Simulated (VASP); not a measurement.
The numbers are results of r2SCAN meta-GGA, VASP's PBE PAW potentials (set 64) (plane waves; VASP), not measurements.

Gaps are without spin-orbit coupling.

### Question
Order these relaxed crystals by band gap, smallest first: AlInSb2, P-4m2 (115); SrTe, Fm-3m (225); CsCaF3, Pm-3m (221); SnTe, Fm-3m (225).

### Answer
SnTe, Fm-3m (225) (0.13 eV), AlInSb2, P-4m2 (115) (0.95 eV), SrTe, Fm-3m (225) (2.15 eV), CsCaF3, Pm-3m (221) (7.99 eV)
